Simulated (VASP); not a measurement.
```
CELL_PARAMETERS angstrom
      1.78460    -3.12860     0.00000
      1.78460     3.12860     0.00000
      0.00000     0.00000     5.61843
ATOMIC_POSITIONS crystal
  Tb 0.33333 0.66667 0.25000
  Tb 0.67425 0.34092 0.75000
```

The base run (VASP): PBE GGA, plane waves, VASP's PBE PAW potentials (set 64). Run with 400 eV cut-off, 11×11×6 Γ-centred mesh, first-order Methfessel-Paxton smearing of 0.10 eV, potentials Tb_3.

The 4f electrons are frozen in the core of the lanthanide potential, so the 4f levels and their magnetism are missing from this metal.

One setting is varied; ΔE counts from the base run. The base run took about 2 core-minutes. The timings are rough (shared machines, no repeats); factors under 2 mean little.

Pressures at a finite cut-off, here 400 eV, hold a Pulay part, which this task's highest cut-off puts under 0.2 GPa.

| setting | cost over the base run | electronic steps | ΔE (meV/atom) | pressure (GPa) |
|---|---|---|---|---|
| KPOINTS 3×3×2 Monkhorst-Pack mesh | about 1/10 | 11 | -38.4 | 0.01 |
| KPOINTS 6×6×3 Monkhorst-Pack mesh | about 1/5 | 11 | -8.7 | 0.55 |
| KPOINTS 8×8×4 Monkhorst-Pack mesh | about 1/3 | 11 | -4.1 | 1.01 |
| KPOINTS 9×9×5 Monkhorst-Pack mesh | about 1/3 | 11 | -1.4 | 1.16 |
| base run | reference | 12 | 0.0 | 1.36 |

Left out are runs that failed, have no time on record or changed the cell.

The compound is Tb in the hcp structure. The cell was not relaxed at this level, it is distorted from the ideal structure.
